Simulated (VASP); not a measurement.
# SmMg3 (Fm-3m) in VASP: single point with LDA+U

Aim: the single point of SmMg3 with LDA+U.

Everything below comes from runs of VASP 6.6.1. Logs are shortened: lines on timing, memory, paths and dates and some standing lists are left out, and cuts for length are marked.

### 1 The cell of the first run

It takes space group Fm-3m (No. 225, cubic). The conventional cell has a = 7.371 Å, b = 7.371 Å, c = 7.371 Å, α = 90.00°, β = 90.00°, γ = 90.00°. Within 4.2 Å of Sm (site symmetry m-3m) lie 14 Mg at 3.19 to 3.69 Å. Within 4.2 Å of Mg (site symmetry m-3m) lie 8 Mg at 3.19 Å and 6 Sm at 3.69 Å. Within 4.2 Å of Mg (site symmetry -43m) lie 4 Sm at 3.19 Å and 10 Mg at 3.19 to 3.69 Å.

### 2 Single point, LDA+U, collinear spin, ferromagnetic start

INCAR

```
SYSTEM = SmMg3
PREC     = Accurate       ! precision mode
ENCUT    = 600            ! plane-wave cutoff, eV
EDIFF    = 1E-6           ! SCF threshold, eV
ISMEAR   = 0              ! smearing method
SIGMA    = 0.05           ! smearing width, eV
LREAL    = .FALSE.        ! projectors in reciprocal space
LASPH    = .TRUE.         ! aspherical terms in the spheres
NELM     = 200            ! most SCF steps
ALGO     = Normal         ! electronic algorithm
ISIF     = 2              ! what is computed and relaxed
LWAVE    = .FALSE.        ! write WAVECAR
LCHARG   = .FALSE.        ! write CHGCAR
ISPIN    = 2              ! spin polarisation
MAGMOM   = 5 0 0 0        ! initial moments
LORBIT   = 11             ! projections on sites
LMAXMIX  = 6              ! l up to which the mixer works
LDAU     = .TRUE.         ! DFT+U
LDAUTYPE = 2            
LDAUL    = 3 -1           ! shell
LDAUU    = 8 0            ! U, eV
LDAUJ    = 0 0          
LDAUPRINT= 1            
GGA      = CA             ! functional
NBANDS   = 23             ! bands
GGA_COMPAT= .FALSE.
```

KPOINTS

```
regular mesh
0
G
  8 8 8
  0 0 0
```

POSCAR

```
SmMg3
1.0
    0.0000000000      3.6854996141      3.6854996141
    3.6854996141      0.0000000000      3.6854996141
    3.6854996141      3.6854996141      0.0000000000
Sm Mg
1 3
Direct
    0.0000000000      0.0000000000      0.0000000000
    0.5000000000      0.5000000000      0.5000000000
    0.2500000000      0.2500000000      0.2500000000
    0.7500000000      0.7500000000      0.7500000000
```

Potentials or basis: VASP PAW PBE potentials, release 64 (Sm, Mg).

The run is started by

```sh
$ cat potpaw_PBE.64/Sm/POTCAR potpaw_PBE.64/Mg/POTCAR > POTCAR
$ mpirun -np 1 vasp_std > vasp.out
```

OUTCAR:

```text
SYSTEM = SmMg3
   PREC = Accurate
   ENCUT = 600
   EDIFF = 1E-6
   ISMEAR = 0
   LREAL = .FALSE.
   LASPH = .TRUE.
   NELM = 200
   ISIF = 2
   ISPIN = 2
   LORBIT = 11
   GGA = CA

 ion  position               nearest neighbor table
   1  0.000  0.000  0.000-   4 3.19   4 3.19   4 3.19   3 3.19   4 3.19   3 3.19   3 3.19   3 3.19

   2  0.500  0.500  0.500-   3 3.19   3 3.19   3 3.19   3 3.19   4 3.19   4 3.19   4 3.19   4 3.19

   3  0.250  0.250  0.250-   1 3.19   1 3.19   1 3.19   1 3.19   2 3.19   2 3.19   2 3.19   2 3.19

   4  0.750  0.750  0.750-   2 3.19   2 3.19   2 3.19   1 3.19   2 3.19   1 3.19   1 3.19   1 3.19

  LATTYP: Found a face centered cubic cell.
 ALAT       =     7.3709992282

  Lattice vectors:

 A1 = (   0.0000000000,   3.6854996141,   3.6854996141)
 A2 = (   3.6854996141,   0.0000000000,   3.6854996141)
 A3 = (   3.6854996141,   3.6854996141,   0.0000000000)

Analysis of symmetry for initial positions (statically):
=====================================================================
 Subroutine PRICEL returns:
 Original cell was already a primitive cell.

 Routine SETGRP: Setting up the symmetry group for a
 face centered cubic supercell.

 Subroutine GETGRP returns: Found 48 space group operations
 (whereof 48 operations were pure point group operations)
 out of a pool of 48 trial point group operations.

The static configuration has the point symmetry O_h .

Analysis of symmetry for dynamics (positions and initial velocities):
=====================================================================
 Subroutine PRICEL returns:
 Original cell was already a primitive cell.

 Routine SETGRP: Setting up the symmetry group for a
 face centered cubic supercell.

 Subroutine GETGRP returns: Found 48 space group operations
 (whereof 48 operations were pure point group operations)
 out of a pool of 48 trial point group operations.

The dynamic configuration has the point symmetry O_h .

Analysis of structural, dynamic, and magnetic symmetry:
=====================================================================
 Subroutine PRICEL returns:
 Original cell was already a primitive cell.

 Routine SETGRP: Setting up the symmetry group for a
 face centered cubic supercell.

 Subroutine GETGRP returns: Found 48 space group operations
 (whereof 48 operations were pure point group operations)
 out of a pool of 48 trial point group operations.

The overall configuration has the point symmetry O_h .

 Subroutine INISYM returns: Found 48 space group operations
 (whereof 48 operations are pure point group operations),
 and found     1 'primitive' translations

----------------------------------------------------------------------------------------

                                     Primitive cell

  volume of cell :     100.1196

[... 130 lines left out ...]
  volume of cell :      100.12
 maximum number of plane-waves:      3383
 NGX is ok and might be reduce to    42
   NGX = 21   NGY = 21   NGZ = 21

atom =   1  type =  1  l = 3

 onsite density matrix

spin component  1

  0.8159 -0.0000  0.2115  0.0000 -0.0000  0.0000  0.0000
 -0.0000  0.9782 -0.0000  0.0000 -0.0000 -0.0000  0.0000
  0.2115 -0.0000  0.7067  0.0000 -0.0000 -0.0000  0.0000
  0.0000  0.0000  0.0000  0.9797 -0.0000 -0.0000 -0.0000
 -0.0000 -0.0000 -0.0000 -0.0000  0.7067  0.0000 -0.2115
  0.0000 -0.0000 -0.0000 -0.0000  0.0000  0.5428 -0.0000
  0.0000  0.0000  0.0000 -0.0000 -0.2115 -0.0000  0.8159

spin component  2

  0.0004  0.0000 -0.0002 -0.0000  0.0000 -0.0000 -0.0000
  0.0000  0.0003 -0.0000 -0.0000  0.0000 -0.0000 -0.0000
 -0.0002 -0.0000  0.0005 -0.0000  0.0000  0.0000 -0.0000
 -0.0000 -0.0000 -0.0000  0.0003 -0.0000  0.0000  0.0000
  0.0000  0.0000  0.0000 -0.0000  0.0005  0.0000  0.0002
 -0.0000 -0.0000  0.0000  0.0000  0.0000  0.0007  0.0000
 -0.0000 -0.0000 -0.0000  0.0000  0.0002  0.0000  0.0004

 occupancies and eigenvectors

  o =  0.0003  v =  0.0000  0.0000  0.0000  0.0000  0.0000  0.0000  0.0000  0.0000 -1.0000  0.0000  0.0000  0.0000 -0.0000 -0.0000      0.0000  0.0000  0.0000  0.0000  0.0000  0.0000  0.0000  0.0000  0.0000  0.0000  0.0000  0.0000  0.0000  0.0000
  o =  0.0003  v =  0.0000  0.0000  0.0000  0.0000  0.0000  0.0000  0.0000  0.0042 -0.0000  0.0033 -0.0003 -0.6124 -0.0000  0.7906      0.0000  0.0000  0.0000  0.0000  0.0000  0.0000  0.0000  0.0000  0.0000  0.0000  0.0000  0.0000  0.0000  0.0000
  o =  0.0003  v =  0.0000  0.0000  0.0000  0.0000  0.0000  0.0000  0.0000  0.7906  0.0000  0.6124  0.0009  0.0033  0.0000 -0.0042      0.0000  0.0000  0.0000  0.0000  0.0000  0.0000  0.0000  0.0000  0.0000  0.0000  0.0000  0.0000  0.0000  0.0000
  o =  0.0003  v =  0.0000  0.0000  0.0000  0.0000  0.0000  0.0000  0.0000 -0.0007  0.0000 -0.0005  1.0000 -0.0002 -0.0000  0.0002      0.0000  0.0000  0.0000  0.0000  0.0000  0.0000  0.0000  0.0000  0.0000  0.0000  0.0000  0.0000  0.0000  0.0000
  o =  0.0007  v =  0.0000  0.0000  0.0000  0.0000  0.0000  0.0000  0.0000  0.0003  0.0000 -0.0004 -0.0000  0.7906 -0.0035  0.6124      0.0000  0.0000  0.0000  0.0000  0.0000  0.0000  0.0000  0.0000  0.0000  0.0000  0.0000  0.0000  0.0000  0.0000
  o =  0.0007  v =  0.0000  0.0000  0.0000  0.0000  0.0000  0.0000  0.0000 -0.0180  0.0000  0.0233 -0.0000 -0.0028 -0.9996 -0.0022      0.0000  0.0000  0.0000  0.0000  0.0000  0.0000  0.0000  0.0000  0.0000  0.0000  0.0000  0.0000  0.0000  0.0000
  o =  0.0007  v =  0.0000  0.0000  0.0000  0.0000  0.0000  0.0000  0.0000 -0.6121 -0.0000  0.7902  0.0000  0.0005  0.0295  0.0004      0.0000  0.0000  0.0000  0.0000  0.0000  0.0000  0.0000  0.0000  0.0000  0.0000  0.0000  0.0000  0.0000  0.0000
  o =  0.5428  v = -0.0003 -0.0000  0.0004  0.0000  0.7414  0.3473  0.5743  0.0000  0.0000  0.0000  0.0000  0.0000  0.0000  0.0000      0.0000  0.0000  0.0000  0.0000  0.0000  0.0000  0.0000  0.0000  0.0000  0.0000  0.0000  0.0000  0.0000  0.0000
  o =  0.5428  v =  0.6124  0.0000 -0.7906  0.0000  0.0016 -0.0041  0.0013  0.0000  0.0000  0.0000  0.0000  0.0000  0.0000  0.0000      0.0000  0.0000  0.0000  0.0000  0.0000  0.0000  0.0000  0.0000  0.0000  0.0000  0.0000  0.0000  0.0000  0.0000
  o =  0.5428  v = -0.0028 -0.0000  0.0036  0.0000  0.2745 -0.9378  0.2127  0.0000  0.0000  0.0000  0.0000  0.0000  0.0000  0.0000      0.0000  0.0000  0.0000  0.0000  0.0000  0.0000  0.0000  0.0000  0.0000  0.0000  0.0000  0.0000  0.0000  0.0000
  o =  0.9782  v = -0.0000  1.0000 -0.0000 -0.0000  0.0000 -0.0000 -0.0000  0.0000  0.0000  0.0000  0.0000  0.0000  0.0000  0.0000      0.0000  0.0000  0.0000  0.0000  0.0000  0.0000  0.0000  0.0000  0.0000  0.0000  0.0000  0.0000  0.0000  0.0000
  o =  0.9797  v = -0.0003  0.0000 -0.0002  0.9999 -0.0089  0.0000  0.0115  0.0000  0.0000  0.0000  0.0000  0.0000  0.0000  0.0000      0.0000  0.0000  0.0000  0.0000  0.0000  0.0000  0.0000  0.0000  0.0000  0.0000  0.0000  0.0000  0.0000  0.0000
  o =  0.9797  v =  0.0005 -0.0000  0.0004  0.0145  0.6123 -0.0000 -0.7905  0.0000  0.0000  0.0000  0.0000  0.0000  0.0000  0.0000      0.0000  0.0000  0.0000  0.0000  0.0000  0.0000  0.0000  0.0000  0.0000  0.0000  0.0000  0.0000  0.0000  0.0000
  o =  0.9797  v =  0.7906  0.0000  0.6124  0.0004 -0.0004  0.0000  0.0005  0.0000  0.0000  0.0000  0.0000  0.0000  0.0000  0.0000      0.0000  0.0000  0.0000  0.0000  0.0000  0.0000  0.0000  0.0000  0.0000  0.0000  0.0000  0.0000  0.0000  0.0000

 number of electron      22.0000000 magnetization       5.8183792

 Free energy of the ion-electron system (eV)
  ---------------------------------------------------
  ext. energy  EPLUGINS =         0.00000000
  ---------------------------------------------------
  free energy    TOTEN  =       -11.74115538 eV

  energy without entropy =      -11.73072677  energy(sigma->0) =      -11.73594108

 E-fermi :   2.4058     XC(G=0):  -9.2312

 val. band max:        2.4021986405   @ k =  -0.1250   0.1250   0.0000
 cond. band min:       2.4079671832   @ k =   0.1250   0.1250   0.0000
 fundamental gap:      0.0057685427
 Fermi energy:         2.4057517342

 spin component 1

 k-point     1 :       0.0000    0.0000    0.0000
  band No.  band energies     occupation
      1     -36.9972      1.00000
      2     -16.8193      1.00000
      3     -16.8193      1.00000
      4     -16.8193      1.00000
      5      -3.5527      1.00000
      6      -1.2797      1.00000
[... 1241 lines left out ...]
     22      10.0656      0.00000
     23      10.4598      0.00000

 [... further k-points ...]

------------------------ aborting loop because EDIFF is reached ----------------------------------------

  FORCE on cell =-STRESS in cart. coord.  units (eV):
  Direction    XX          YY          ZZ          XY          YZ          ZX
  --------------------------------------------------------------------------------------
  -------------------------------------------------------------------------------------
  Total       -0.7736679     -0.7736679     -0.7736679     -0.0000000      0.0000000     -0.0000000
  in kB      -12.3807239    -12.3807239    -12.3807239     -0.0000000      0.0000000     -0.0000000
  external PRESSURE =     -12.3807239 kB  Pullay stress =       0.0000000 kB

 VOLUME and BASIS-vectors are now :
 -----------------------------------------------------------------------------
  energy-cutoff  :      600.00
  volume of cell :      100.12
      direct lattice vectors                 reciprocal lattice vectors
     0.000000000  3.685499614  3.685499614    -0.135666817  0.135666817  0.135666817
     3.685499614  0.000000000  3.685499614     0.135666817 -0.135666817  0.135666817
     3.685499614  3.685499614  0.000000000     0.135666817  0.135666817 -0.135666817

 POSITION                                       TOTAL-FORCE (eV/Angst)
 -----------------------------------------------------------------------------------
      0.00000      0.00000      0.00000        -0.000000     -0.000000     -0.000000
      3.68550      3.68550      3.68550        -0.000000     -0.000000     -0.000000
      1.84275      1.84275      1.84275         0.000000      0.000000      0.000000
      5.52825      5.52825      5.52825         0.000000      0.000000      0.000000
 -----------------------------------------------------------------------------------
    total drift:                               -0.000000      0.000000      0.000000

  FREE ENERGIE OF THE ION-ELECTRON SYSTEM (eV)
  ---------------------------------------------------
  free  energy   TOTEN  =       -11.7411553848 eV

  energy  without entropy=      -11.7307267669  energy(sigma->0) =      -11.73594108

 total charge

# of ion       s       p       d       f       tot
--------------------------------------------------
    1        2.031   5.590   0.487   5.540  13.649
    2        0.203   0.136   0.009   0.000   0.349
    3        0.243   0.130   0.010   0.000   0.382
    4        0.243   0.130   0.010   0.000   0.382
--------------------------------------------------
tot          2.720   5.986   0.517   5.540  14.763

 magnetization (x)

# of ion       s       p       d       f       tot
--------------------------------------------------
    1       -0.008  -0.069   0.080   5.534   5.538
    2       -0.005  -0.007   0.001   0.000  -0.011
    3       -0.002   0.003   0.001   0.000   0.002
    4       -0.002   0.003   0.001   0.000   0.002
--------------------------------------------------
tot         -0.017  -0.070   0.082   5.534   5.530
```

It took 4.5 min on 1 thread of Intel Xeon 8481C, shared host; peak memory 0.33 GiB.

Results:

| Item | Value |
| --- | --- |
| Free energy | -11.7412 eV |
| Pressure | -1.2 GPa |
| Net moment | 5.82 μB per cell |
| Site moments | Sm +5.54; Mg -0.01, +0.00 (each value once) μB |
| Valence electrons inside the program's atomic spheres | Sm 13.65; Mg 0.35, 0.38 (each value once) |

Eigenvalues of the final occupation matrices:
```csv
site,spin,trace,eigenvalues
site 1 f,1,5.55,0.54 0.54 0.54 0.98 0.98 0.98 0.98
site 1 f,2,0.00,0.00 0.00 0.00 0.00 0.00 0.00 0.00
```

Caveat: the magnetic or orbital state may not be the lowest; the PAW data sets were made with another functional, which shifts forces and pressure a little; spin-orbit coupling is left out, which moves the levels of the heavy elements. The state reached can hang on the start; a lower one may exist.
